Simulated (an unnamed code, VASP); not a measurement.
# SnSe2: VASP beside the unnamed code

One calculation is typed for both programs; each brings its own data sets. How far apart do they land? Of the first pair: The cell is taken from a series of runs on this material, whose earlier steps may have relaxed, scaled, displaced or heated it; both programs get it as it stands.

Main program and level: unnamed code; plane waves, with VASP 6.6.1 beside it; PBE.

## (1) Set-up

The cell holds 3 atoms: 1 Sn and 2 Se. Cell: a = 3.800 Å, b = 3.800 Å, c = 20.000 Å, α = 90.0°, β = 90.0°, γ = 120.0°. Vacuum lies along c.

## (2) VASP: single point, PBE, pair 1

With cell and atoms fixed, the geometry can't cause a difference; cores, projectors, grids and the points listed under the comparison can.

Lines of VASP's logs that name or quote its potential files are left out.

Input file INCAR:

```
SYSTEM = SnSe2
PREC = Accurate
ENCUT = 400
EDIFF = 1E-06
NELM = 120
ISMEAR = 0
SIGMA = 0.1
LREAL = .FALSE.
ALGO = Normal
GGA = PE
NBANDS = 19
LORBIT = 11
LWAVE = .FALSE.
LCHARG = .FALSE.
ISIF = 2
LDIPOL = .TRUE.
IDIPOL = 3
DIPOL = 0.5 0.5 0.5
LVHAR = .TRUE.
LASPH = .TRUE.
GGA_COMPAT = .FALSE.
EFERMI = MIDGAP
NELMDL = -8
KPAR = 2
```

Input file POSCAR:

```
SnSe2
1.0
    3.8000000000      0.0000000000      0.0000000000
   -1.9000000000      3.2909000000      0.0000000000
    0.0000000000      0.0000000000     20.0000000000
Sn Se
1 2
Direct
    0.3333330000      0.6666670000      0.5000000000
    0.6666663333      0.3333336667      0.5832500000
    0.6666663333      0.3333336667      0.4167500000
```

Input file KPOINTS:

```
Automatic mesh
0
Gamma
6 6 1
0 0 0
```

PAW data sets: Sn_d and Se (PBE family, release 64).

Started as:

```bash
> mpirun -np 2 vasp_std
```

Numbers of over 12 decimals in the logs are rounded to 6 here.

What it wrote:

```text
[banner, memory and clock lines left out]
running    2 mpi-ranks, on    1 nodes
 distrk:  each k-point on    1 cores,    2 groups
 distr:  one band on    1 cores,    1 groups

 POSCAR found type information on POSCAR SnSe
 POSCAR found :  2 types and       3 ions
 LDA part: xc-table for (Slater+PW92), standard interpolation
 POSCAR, INCAR and KPOINTS ok, starting setup
 FFT: planning ... GRIDC
 FFT: planning ... GRID_SOFT
 FFT: planning ... GRID
 WAVECAR not read
 entering main loop
       N       E                     dE             d eps       ncg     rms          rms(c)
DAV:   1     0.165466396810E+03    0.16547E+03   -0.10210E+04   306   0.931E+02
DAV:   2     0.662406365162E+01   -0.15884E+03   -0.15563E+03   342   0.223E+02
DAV:   3    -0.109998252895E+02   -0.17624E+02   -0.17536E+02   369   0.888E+01
DAV:   4    -0.113920923246E+02   -0.39227E+00   -0.39200E+00   312   0.156E+01
DAV:   5    -0.114044221113E+02   -0.12330E-01   -0.12330E-01   403   0.273E+00
DAV:   6    -0.114047155643E+02   -0.29345E-03   -0.29345E-03   317   0.330E-01
DAV:   7    -0.114047435896E+02   -0.28025E-04   -0.28025E-04   427   0.825E-02
DAV:   8    -0.114047437404E+02   -0.15077E-06   -0.15106E-06   269   0.693E-03    0.479E+00
DAV:   9    -0.110372258817E+02    0.36752E+00   -0.82255E-01   405   0.876E+00    0.312E+00
DAV:  10    -0.110143978387E+02    0.22828E-01   -0.25922E-01   303   0.300E+00    0.703E-01
DAV:  11    -0.110114121875E+02    0.29857E-02   -0.27193E-02   317   0.159E+00    0.316E-01
DAV:  12    -0.110119229915E+02   -0.51080E-03   -0.27696E-03   295   0.368E-01    0.836E-02
DAV:  13    -0.110119469873E+02   -0.23996E-04   -0.15430E-04   364   0.102E-01    0.388E-02
DAV:  14    -0.110120156953E+02   -0.68708E-04   -0.69358E-05   296   0.472E-02    0.104E-02
DAV:  15    -0.110120191537E+02   -0.34584E-05   -0.36920E-06   339   0.119E-02    0.787E-03
DAV:  16    -0.110120320537E+02   -0.12900E-04   -0.31288E-06   317   0.950E-03    0.181E-03
DAV:  17    -0.110120331371E+02   -0.10835E-05   -0.30589E-07   195   0.308E-03    0.128E-03
DAV:  18    -0.110120430812E+02   -0.99441E-05   -0.29981E-07   253   0.302E-03    0.114E-03
DAV:  19    -0.110120455844E+02   -0.25032E-05   -0.38626E-08   256   0.108E-03    0.884E-04
DAV:  20    -0.110120491710E+02   -0.35866E-05   -0.13321E-07   277   0.126E-03    0.610E-04
DAV:  21    -0.110120493635E+02   -0.19244E-06   -0.51856E-09   181   0.516E-04
   1 F= -.11012049E+02 E0= -.11010448E+02  d E =-.320185E-02
```

OUTCAR, selected parts (step 2):

```text
ion  position               nearest neighbor table
   1  0.333  0.667  0.500-   2 2.75   3 2.75   2 2.75   3 2.75   2 2.75   3 2.75
   2  0.667  0.333  0.583-   1 2.75   1 2.75   1 2.75
   3  0.667  0.333  0.417-   1 2.75   1 2.75   1 2.75

  LATTYP: Found a hexagonal cell.
 ALAT       =     3.8000000000
 C/A-ratio  =     5.2631578947

 Subroutine GETGRP returns: Found 12 space group operations
 (whereof 12 operations were pure point group operations)

The static configuration has the point symmetry D_3h.

 Found      7 irreducible k-points:

   k-points           NKPTS =      7   k-points in BZ     NKDIM =      7   number of bands    NBANDS=     19

   dimension x,y,z NGX =    28 NGY =   28 NGZ =  140
   dimension x,y,z NGXF=    56 NGYF=   56 NGZF=  280

   ENCUT  =  400.0 eV  29.40 Ry    5.42 a.u.   6.20  6.20 32.61*2*pi/ulx,y,z

   NELECT =      26.0000    total number of electrons

 k-points in reciprocal lattice and weights: Automatic mesh
   0.00000000  0.00000000  0.00000000       0.028
   0.16666667 -0.00000000  0.00000000       0.167
   0.33333333  0.00000000  0.00000000       0.167
   0.50000000  0.00000000  0.00000000       0.083
   0.16666667  0.16666667  0.00000000       0.167
   0.33333333  0.16666667  0.00000000       0.333
   0.33333333  0.33333333  0.00000000       0.056

 dipolmoment           0.000000      0.000000     -0.000000 electrons x Angstroem

 average (electrostatic) potential at core
       1-109.9274       2 -60.3430       3 -60.3430

 E-fermi :  -2.5062

 k-point     1 :       0.0000    0.0000    0.0000
  band No.  band energies     occupation
    ...
      9      -4.0746      2.00000
     10      -3.5414      2.00000
     11      -3.5413      2.00000
     12      -2.5934      1.78266
     13      -2.5934      1.78264
     14      -2.1384      0.00000
     15       0.9749      0.00000
     16       1.4329      0.00000
     17       1.4329      0.00000
     18       2.5930      0.00000
    ...

 k-point     2 :       0.1667   -0.0000    0.0000
  band No.  band energies     occupation
    ...
      9      -5.2067      2.00000
     10      -4.3082      2.00000
     11      -4.0178      2.00000
     12      -3.4994      2.00000
     13      -2.7869      1.99993
     14      -1.2310      0.00000
     15       0.7768      0.00000
     16       1.9951      0.00000
     17       2.0684      0.00000
     18       2.9148      0.00000
    ...

 k-point     3 :       0.3333    0.0000    0.0000
  band No.  band energies     occupation
    ...
      9      -6.3490      2.00000
     10      -5.8889      2.00000
     11      -4.7362      2.00000
     12      -3.1646      2.00000
     13      -3.1288      2.00000
     14      -1.8990      0.00000
     15       0.2548      0.00000
     16       1.9312      0.00000
     17       2.4721      0.00000
     18       3.6983      0.00000
    ...

  Total        0.2661353      0.2661358      2.6563630      0.0000000     -0.0000000      0.0000000
  in kB        1.7048443      1.7048479     17.0164797      0.0000000     -0.0000000      0.0000000
  external PRESSURE =       6.8087240 kB  Pullay stress =       0.0000000 kB

  energy-cutoff  :      400.00
  volume of cell :      250.11
      direct lattice vectors                 reciprocal lattice vectors
     3.800000000  0.000000000  0.000000000     0.263157895  0.151934121  0.000000000
    -1.900000000  3.290900000  0.000000000     0.000000000  0.303868243  0.000000000
     0.000000000  0.000000000 20.000000000     0.000000000  0.000000000  0.050000000

 POSITION                                       TOTAL-FORCE (eV/Angst)
 -----------------------------------------------------------------------------------
     -0.00000      2.19393     10.00000        -0.000000     -0.000000      0.000000
      1.90000      1.09697     11.66500         0.000000      0.000000      0.806451
      1.90000      1.09697      8.33500         0.000000      0.000000     -0.806451
 -----------------------------------------------------------------------------------
    total drift:                                0.002240     -0.001269      0.000000

  FREE ENERGIE OF THE ION-ELECTRON SYSTEM (eV)
  ---------------------------------------------------
  free  energy   TOTEN  =       -11.0120493635 eV

  energy  without entropy=      -11.0088475125  energy(sigma->0) =      -11.01044844

 vacuum level on the upper side and lower side of the slab         3.192         3.192

 total charge
# of ion       s       p       d       tot
------------------------------------------
    1        1.070   0.981  10.074  12.125
    2        1.487   2.296   0.025   3.809
    3        1.487   2.296   0.025   3.809
--------------------------------------------------
tot          4.044   5.573  10.125  19.742

[... 3 further parts left out ...]
```

The gap is under twice the smearing width, so the edge states are partly filled and the run can't tell a small gap from a semimetal.

## (3) the unnamed code: single point, PBE, pair 1

The unnamed code runs on its PAW soft_1 files.

The same cell, functional, mesh and smearing now go to the unnamed code, which takes its cutoff from its data sets.

Input file input.yaml:

```yaml
crystal:
  lattice:
    - [3.8, 0.0, 0.0]
    - [-1.9, 3.2909, 0.0]
    - [0.0, 0.0, 20.0]
  atoms:
    - { symbol: Sn, position: [0.333333, 0.666667, 0.5] }
    - { symbol: Se, position: [0.666667, 0.333333, 0.58325] }
    - { symbol: Se, position: [0.666667, 0.333333, 0.41675] }
  periodic: [true, true, false]
kpoints:
  mp_grid: { grid: [6, 6, 1] }
hamiltonian:
  xc: pbe
  pseudopotentials: { kind: paw, paw: { folder: soft_1 } }
scf:
  occupations: { method: gaussian, width: 0.1 }
output:
  forces: true
  stress: true
  eigenvalues: true
```

Started as:

```bash
> dft run input.yaml --threads 4 --pin off --max-ram 16384MiB --backend cpu --events-out ev --progress --plain --runs-dir out
```

What it wrote:

```text
Warning: crystal.periodic: the lattice vector that does not repeat stood 0.000° off the slab's normal, 20.000 Å along it as the deck builds it. The run solves the slab on a vector along the normal, 30.460 Å long, with every atom where it was (on the deck's vector they left 16.67 Å outside them, and the widest stretch free of ions among them is 1.67 Å). A fractional position that the run reports is one of the run's ce [...]
Warning: the atoms were moved onto the symmetric positions of the space group found under crystal.symmetry.tolerance 1.0e-5 (fractional; no operation is sought that the atoms, as they stand in a round, miss by more than twice it, and no atom is moved by as much as it), and the run uses the moved positions. Before a round's move an operation carried an atom to 5.07e-6 Å from where it should land, the largest such dist [...]
crystal.periodic: the lattice vector that does not repeat stood 0.000° off the slab's normal, 20.000 Å along it as the deck builds it. The run solves the slab on a vector along the normal, 30.460 Å long, with every atom where it was (on the deck's vector they left 16.67 Å outside them, and the widest stretch free of ions among them is 1.67 Å). A fractional position that the run reports is one of the run's cell, which [...]
Engine: dft, aarch64-unknown-linux-gnu
Pseudopotentials: kind: paw
Pseudopotential: Sn, paw, valence charge 14, recommended cutoff 420 eV (normal), soft_1/Sn.paw
Pseudopotential: Se, paw, valence charge 16, recommended cutoff 420 eV (normal), soft_1/Se.paw
Functional definition: PBE
  parameter kappa = 0.804
  parameter beta = 0.066725
  exchange = pbe_x(kappa = kappa, mu = beta*pi^2/3)
  correlation = pbe_c(beta = beta)
Crystal: 3 atoms, lattice volume = 380.915 Å³
Basis set: ecut = 420 eV, 7469 PW (Γ), exchange–correlation on 54×54×432 points (8 copies of the dense FFT grid, shifted against one another)
Bands: 28, of which v1, the nominal top of the filled ones, is band 23 counted from 1 (22 counted from 0)
Symmetry: 12 space group operations
Space group: P-6m2 (ITA 187), of the structure as read, at distance tolerance 7.2e-5 Å
k-points: 7 of 36 (time reversal used)
Non-local potential: Sn, projectors of the file, l = 0: 2, l = 1: 2, l = 2: 2, l = 3: 1
Non-local potential: Se, projectors of the file, l = 0: 2, l = 1: 2, l = 2: 3, l = 3: 1
PAW form: soft (Blöchl's): semilocal exchange-correlation on the pseudo side does not see the compensation charge
PAW one-centre angular grid: Sn, 590 points (default); XC on 64 Gauss nodes
PAW one-centre angular grid: Se, 590 points (default); XC on 64 Gauss nodes
Initial density: superposition of atomic densities (neutral atoms: chi_scale 0, normalization atom)
Initial wavefunctions: pseudopotential atomic-orbital guess
Functional: x = pbe(κ = 0.804, μ = 0.219515), c = pbe(β = 0.066725)
iter 1 solved again at ethr=3.06e-3 eV; its pass at ethr=3.10e-3 eV (dr2=1.41e0 eV) is discarded
SCF iter   1: F=—  HF=-16963.032721 eV  |F-HF|=—  |Δ(HF+E_count)|=         —  Δρ=1.45e-2  dr2=1.43e0  ethr=3.06e-3  ⟨swp⟩=1.3  Hψ=1460  notcnv=0
preconditioner: auto → Resta (q_TF=auto, 1.918 Å⁻¹)  ε∞=1.6  [insulator: Δε(μ)=0.554 eV  Ē_g=9.687 eV  σ=0.100 eV  W_gap=1.00  n_scr=24 (ndim 8)  ℏωp=7.6 eV  f_vac=0.765  D(μ)=0.00/eV (n_scr^D=0)  ε∞_Penn≈1.6  vacuum switching on, ρ_ref=6.8e-3 e/Å³]
SCF iter   2: F=—  HF=-16962.666124 eV  |F-HF|=—  |Δ(HF+E_count)|=   3.67e-1  Δρ=6.13e-3  dr2=1.89e-1  ethr=3.06e-3  ⟨swp⟩=4.1  Hψ=378  notcnv=0
preconditioner: auto → LDOS  [insulator: Δε(μ)=0.157 eV  Ē_g=9.417 eV  σ=0.100 eV  W_gap=0.73  n_scr=24 (ndim 8)  ℏωp=7.6 eV  f_vac=0.767  D(μ)=0.85/eV (n_scr^D=6)  ε∞_Penn≈1.7  β→1.0]
SCF iter   3: F=—  HF=-16962.639951 eV  |F-HF|=—  |Δ(HF+E_count)|=   2.62e-2  Δρ=2.28e-3  dr2=4.10e-2  ethr=4.12e-4  ⟨swp⟩=4.0  Hψ=522  notcnv=0  defer=5
SCF iter   4: F=—  HF=-16962.633138 eV  |F-HF|=—  |Δ(HF+E_count)|=   6.81e-3  Δρ=5.65e-4  dr2=2.61e-3  ethr=8.90e-5  ⟨swp⟩=3.7  Hψ=409  notcnv=0  defer=5
SCF iter   5: F=—  HF=-16962.632797 eV  |F-HF|=—  |Δ(HF+E_count)|=   3.42e-4  Δρ=1.22e-4  dr2=4.91e-5  ethr=5.66e-6  ⟨swp⟩=3.0  Hψ=291  notcnv=0  defer=5
SCF iter   6: F=—  HF=-16962.632884 eV  |F-HF|=—  |Δ(HF+E_count)|=   8.73e-5  Δρ=3.00e-5  dr2=4.44e-6  ethr=1.07e-7  ⟨swp⟩=3.0  Hψ=407  notcnv=0  defer=5
SCF iter   7: F=—  HF=-16962.632887 eV  |F-HF|=—  |Δ(HF+E_count)|=   3.00e-6  Δρ=7.14e-6  dr2=1.77e-7  ethr=9.65e-9  ⟨swp⟩=3.0  Hψ=402  notcnv=0  defer=5
SCF iter   8: F=-16962.632887 eV  HF=-16962.632887 eV  |F-HF|=3.83e-8  |Δ(HF+E_count)|=   1.70e-7  Δρ=1.75e-6  dr2=8.59e-9  ethr=2.17e-10  ⟨swp⟩=17.0  Hψ=1177  notcnv=0
SCF 1 converged in 8 iterations: F = -16962.632887 eV  dr2 = 8.59e-9
  greatest PAW one-centre occupation: 1.000 electrons in one spin orbital (limit 2), on the Se atom at site 2 (counted from 0), in its partial waves of l = 2
SCF converged after 8 iterations
Free energy (F): -16962.632887 eV
Harris-Foulkes:  -16962.632887 eV  (|F-HF|=3.83e-8)
Internal energy: -16962.629772 eV  (E = F + TS)
E sigma→0 (E₀):  -16962.631329 eV
Entropy (-TS):   -0.003115 eV (-1.038 meV/atom)
Fermi energy:    -5.695869 eV
--- Per-component energies (eV) ---
  E_band       = -1507.858505
  E_kinetic    = 389.598062
  E_local      = -97132.708572  (includes V_loc(G=0)·N_el)
  E_nonlocal   = -563.713780
  E_hartree    = 48380.688616
  E_xc         = -294.926133
  E_vxc        = -259.561832  (∫ρ·V_xc dr)
  E_paw        = -8631.552324  (= ΣΔE_a)
  E_vpaw       = -702.850944  (= ΣTr[D̂ρ^β])
  E_aug_tail   = -0.000460  (compensation charges beyond the density's cutoff)
  E_ewald      = 40889.984819
  E_smearing   = -0.003115  (= −TS)
  E_closure    = -0.000000  (closes the sum)
  Σ components = -16962.632887   (vs F -16962.632887, Δ=0.00e0)
--- Forces (eV/Å), atoms counted from 1 ---
  atom   1  Sn    -0.00000000     0.00000000     0.00000000
  atom   2  Se     0.00000000     0.00000000     0.78758424
  atom   3  Se     0.00000000     0.00000000    -0.78758424
  max |Σ_I F_I| component: 2.22e-16 eV/Å
--- 2D stress c σ (N/m, compression-positive) ---
        0.327447       0.000000       0.000000
        0.000000       0.327447       0.000000
        0.000000       0.000000       0.000000
  P = ½ c Tr σ = 0.3274 N/m
--- Band table (eV; the first three rows and the last of 7) ---
  k-point 0: bands = [... 19 lower, -6.7303, -6.7303, -5.7844, -5.7844, -5.3225, -2.2126, -1.7514, -1.7514, ... 1 higher]
  k-point 1: bands = [... 19 lower, -7.5001, -7.2059, -6.6895, -5.9778, -4.4185, -2.4095, -1.1908 (-1.1908°), -1.1201, ... 1 higher]
  k-point 2: bands = [... 19 lower, -9.0773, -7.9235, -6.3569, -6.3195, -5.0871, -2.9322, -1.2537, -0.7153, ... 1 higher]
  k-point 6: bands = [... 19 lower, -9.4412, -9.1138, -8.0448, -5.8930, -4.6605, -3.0795, 0.1811, 0.3469, ... 1 higher]
  ° read free of the cell's end (the report's vacuum.weakly_bound_levels)
```

Run time: 2.2 s. Hardware: 4 threads of Arm Neoverse V1, shared host; peak memory 0.61 GiB.

Reading the cycles: dr2 is the Hartree energy of the density residual (eV), the measure of convergence; HF is the Harris–Foulkes estimate of the energy, which meets the free energy F at convergence.

## (4) Differences

Known differences besides the potentials themselves: the unnamed code cuts the interaction across the vacuum, VASP repeats the sheet with a dipole correction (LDIPOL); the data sets hold 46 valence electrons in the unnamed code (on its PAW soft_1 files) and 26 in VASP; the cutoff is 420 eV in the unnamed code and 400 eV in VASP. Total energies have different zeros and are not compared.

Forces (eV/Å; atoms numbered as in POSCAR):

```csv
atom,"unnamed code x, y, z","VASP x, y, z"
Sn1,"0.000, 0.000, 0.000","0.000, 0.000, 0.000"
Se2,"0.000, 0.000, 0.788","0.000, 0.000, 0.806"
Se3,"0.000, 0.000, -0.788","0.000, 0.000, -0.806"
```

The forces differ by 8.9 meV/Å r.m.s., which is 2.3 % of the r.m.s. force of 0.380 eV/Å (both taken over all components). Where the cell holds vacuum, a pressure given here is an average over it and none of the material.

## (5) the unnamed code: relaxation, PBE

The two programs are compared at the cell with which this relaxation starts, whose forces are those of its first step.

The structure compared here is the start of the unnamed-code relaxation; VASP solves that cell, so the two are compared at the walk's first step.

input.yaml, the sections that differ from step 3:

```yaml
crystal:
  lattice:
    - [3.6803690443, 0.0, 0.0]
    - [-1.8401845221, 3.1872930877, 0.0]
    - [0.0, 0.0, 30.46]
  atoms:
    - { symbol: Sn, position: [0.3333333333, 0.6666666667, 0.3282994091] }
    - { symbol: Se, position: [0.6666666667, 0.3333333333, 0.3852874605] }
    - { symbol: Se, position: [0.6666666667, 0.3333333333, 0.2713113576] }
  periodic: [true, true, false]
kpoints:
  mp_grid: { grid: [12, 12, 1] }
relax:
  adjacent_minimum: "off"
  f_tol: 0.001
  max_steps: 60
# hamiltonian, scf, output: as in step 3
```

What it wrote:

```text
[...]
--- Relaxed structure (4 steps of the walk, 3 accepted, 0 SCFs on fresh bases) ---
  F+E_penalty+E_count = -16962.62861003 eV   max|allowed force component| = 1.216e-4 eV/Å
  cell:  # Å, volume = 357.3084 Å³
    - [3.680369, -2.886760288135027e-11, 0.0]
    - [-1.840185, 3.187293, 0.0]
    - [0.0, 0.0, 30.46]
  atoms:
    - { symbol: Sn, position: [0.333333, 0.666667, 0.328299] }
    - { symbol: Se, position: [0.666667, 0.333333, 0.385513] }
    - { symbol: Se, position: [0.666667, 0.333333, 0.271086] }
[key lines of the parts left out:]
SCF converged after 4 iterations
Free energy (F): -16962.628610 eV
Fermi energy:    -5.410222 eV
P = ½ c Tr σ = 3.0481 N/m
```

Wall time 20 s (4 threads of Arm Neoverse V1, shared host); peak memory 0.71 GiB.

[end of part 1 of 2]

[Lines on the potential files, build, host, timing and source positions are cut from VASP's logs without a mark.]

[Logs are printed without paths, hosts, clocks, repeated set-up lines and the standing remarks that a program may print on its own settings, such as how far it seeks lower states.]

[Hosts, paths, dates, database ids (printed as entryN), source tags and the programs' standing remarks are cut or masked in the printed files.]

[VASP runs that did not converge can be left out without a line of their own.]
